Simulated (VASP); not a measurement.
OSZICAR of a VASP run on LiI (rock salt):

OSZICAR:
```
       N       E                     dE             d eps       ncg     rms          rms(c)
DAV:   1     0.190788105666E+01    0.19079E+01   -0.37730E+03   522   0.979E+02
DAV:   2    -0.413585686230E+02   -0.43266E+02   -0.42179E+02   722   0.141E+02
DAV:   3    -0.430906626001E+02   -0.17321E+01   -0.17302E+01   653   0.338E+01
DAV:   4    -0.431492942188E+02   -0.58632E-01   -0.58593E-01   797   0.610E+00
DAV:   5    -0.431498913618E+02   -0.59714E-03   -0.59713E-03   668   0.602E-01    0.167E+00
DAV:   6    -0.416463468527E+02    0.15035E+01   -0.27090E-01   754   0.521E+00    0.162E+00
DAV:   7    -0.418477711906E+02   -0.20142E+00   -0.15407E-01   558   0.429E+00    0.250E-01
DAV:   8    -0.419438725646E+02   -0.96101E-01   -0.19202E-01   567   0.370E+00    0.327E-01
DAV:   9    -0.417891388950E+02    0.15473E+00   -0.25983E-02   535   0.241E+00    0.399E-01
DAV:  10    -0.418069470386E+02   -0.17808E-01   -0.88426E-03   555   0.144E+00    0.192E-01
DAV:  11    -0.417877687490E+02    0.19178E-01   -0.38274E-02   548   0.251E+00    0.656E-02
DAV:  12    -0.417837768583E+02    0.39919E-02   -0.45936E-03   558   0.920E-01    0.591E-02
DAV:  13    -0.417712387951E+02    0.12538E-01   -0.26430E-03   533   0.782E-01    0.200E-02
DAV:  14    -0.417908593380E+02   -0.19621E-01   -0.90624E-03   525   0.132E+00    0.123E-02
DAV:  15    -0.417908043649E+02    0.54973E-04   -0.15410E-04   780   0.159E-01    0.159E-02
DAV:  16    -0.417908715678E+02   -0.67203E-04   -0.14225E-05   565   0.586E-02    0.140E-02
DAV:  17    -0.417908731813E+02   -0.16135E-05   -0.98855E-06   568   0.521E-02    0.600E-03
DAV:  18    -0.417908692711E+02    0.39102E-05   -0.78911E-06   551   0.491E-02    0.578E-03
DAV:  19    -0.417908609995E+02    0.82716E-05   -0.22910E-06   746   0.156E-02    0.287E-03
DAV:  20    -0.417908571146E+02    0.38849E-05   -0.64171E-07   549   0.128E-02    0.283E-03
DAV:  21    -0.417908593835E+02   -0.22689E-05   -0.40698E-07   550   0.995E-03    0.288E-03
DAV:  22    -0.417908556597E+02    0.37238E-05   -0.13646E-07   555   0.619E-03    0.217E-03
DAV:  23    -0.417908548638E+02    0.79597E-06   -0.83680E-08   569   0.482E-03    0.123E-03
DAV:  24    -0.417908545544E+02    0.30936E-06   -0.34364E-08   543   0.269E-03    0.316E-04
DAV:  25    -0.417908547194E+02   -0.16503E-06   -0.31080E-09   302   0.940E-04    0.207E-04
DAV:  26    -0.417908546112E+02    0.10820E-06   -0.99715E-10   297   0.525E-04    0.870E-05
DAV:  27    -0.417908543791E+02    0.23210E-06   -0.10488E-09   294   0.560E-04    0.327E-05
DAV:  28    -0.417908543505E+02    0.28576E-07   -0.18043E-10   286   0.200E-04
   1 F= -.41790854E+02 E0= -.41790854E+02  d E =-.150872E-11
```

Q: Which electronic solver shows in the log?

A: It is blocked Davidson (ALGO = Normal, or the opening steps of other solvers). The INCAR had ALGO = Normal.

Q: Can the final energy be trusted as converged?

A: The calculation finished and met its thresholds. It stopped with EDIFF = 1E-7, NELM = 100 (SCAN meta-GGA, plane waves, VASP's PBE PAW potentials (set 64)).

The compound is LiI in the rock salt structure. It was relaxed first.
